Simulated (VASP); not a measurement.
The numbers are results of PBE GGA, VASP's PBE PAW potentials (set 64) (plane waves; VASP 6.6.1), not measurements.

VASP input:

**KPOINTS**
```
K-points
0
gamma
14 14 14
0 0 0
```

**INCAR**
```
# general
SYSTEM   =  NbN
PREC     =  Accurate
ENCUT    =  600
LREAL    =  F
LASPH    =  T   # aspherical one-centre terms

# electronic loop
EDIFF    =  1E-7
NELM     =  100   # most electronic steps
ALGO     =  Normal   # blocked Davidson
LMAXMIX  =  4   # l cut-off of mixed one-centre charges

# smearing
ISMEAR   =  1   # Methfessel-Paxton
SIGMA    =  0.1

# functional
GGA      =  PE

# ions
IBRION   =  2
NSW      =  40
ISIF     =  3   # ions, shape and volume
EDIFFG   =  -0.01   # ionic stop
PSTRESS  =  100   # kbar

# output
LWAVE    =  F
LCHARG   =  F
```

File POSCAR:
```
NbN
1
   -0.0000000000     2.2092268224     2.2092268224
    2.2092268224     0.0000000000     2.2092268224
    2.2092268224     2.2092268224     0.0000000000
Nb N
1 1
Direct
  0.0000000000   0.0000000000   0.0000000000
  0.5000000000   0.5000000000   0.5000000000
```

POTCAR, in this order: Nb_sv N (PBE.64 set). Program: vasp_std.

**Question.** What will the output report for the number of irreducible k-points (NKPTS), number of bands (NBANDS), largest plane-wave count, number of space-group operations, FFT grid (NGX, NGY, NGZ)?

**Answer.** 
```yaml
number of irreducible k-points (NKPTS): 104
number of bands (NBANDS): 13
largest_plane_wave_count: 736
number_of_space_group_operations: 48
FFT grid (NGX, NGY, NGZ): 28 × 28 × 28
```

The compound is NbN in the rock salt structure, the cubic δ form, which competes with hexagonal ones. This run relaxes it under an external pressure of 10 GPa. Symmetry was kept, so distortions that lower it aren't found. VASP warned that the highest band is occupied, so more bands are needed.
